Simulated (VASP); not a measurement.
Data:

```
CELL_PARAMETERS angstrom
      0.00000     2.98570     2.98570
      2.98570     0.00000     2.98570
      2.98570     2.98570     0.00000
ATOMIC_POSITIONS crystal
  Sr 0.00000 0.00000 0.00000
  S  0.50000 0.50000 0.50000
```

These are PBE GGA, VASP's PBE PAW potentials (set 64) (plane waves; VASP) values and carry that method's errors. Settings: 480 eV cut-off, 8×8×8 Γ-centred mesh, Gaussian smearing of 0.050 eV, potentials Sr_sv S.

### Question
Give the stress tensor in GPa (positive for a compressed cell).

### Answer

```
2.43  0.00  0.00
0.00  2.43  0.00
0.00  0.00  2.43
```
The pressure is its mean diagonal, 2.43 GPa.

The compound is SrS in the rock salt structure. This cell was strained or had an atom moved on purpose.
